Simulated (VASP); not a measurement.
SiC (4h): the PBEsol highest Γ mode (no LO-TO splitting) against the volume, with shape and ions relaxed at each volume; PBEsol's own equilibrium is at 10.351 Å³/atom. VASP (PAW), 520 eV cut-off, 10×10×3 Γ-centred mesh, Gaussian smearing of 0.010 eV, potentials Si C.  Fit ln ω as a straight line in ln V.

```json
[
 {"V (Å³/atom)": "9.109", "ln(ω/cm⁻¹)": "6.9444"},
 {"V (Å³/atom)": "9.419", "ln(ω/cm⁻¹)": "6.9092"},
 {"V (Å³/atom)": "9.73", "ln(ω/cm⁻¹)": "6.8746"},
 {"V (Å³/atom)": "10.04", "ln(ω/cm⁻¹)": "6.8414"},
 {"V (Å³/atom)": "10.351", "ln(ω/cm⁻¹)": "6.8085"},
 {"V (Å³/atom)": "10.661", "ln(ω/cm⁻¹)": "6.7764"}
]
```

Task: Fit the rows as the text says and predict the value at 10.972.

Result: The slope is -1.07, a mode Grüneisen parameter of 1.07. The line misses the rows by up to 0.0005 and gives 6.7462 at 10.972. The run gave 6.7450, -0.0012 from the line.

Left out are failed runs and those whose mesh is unfit for this quantity.

The compound is SiC in the 4h structure.
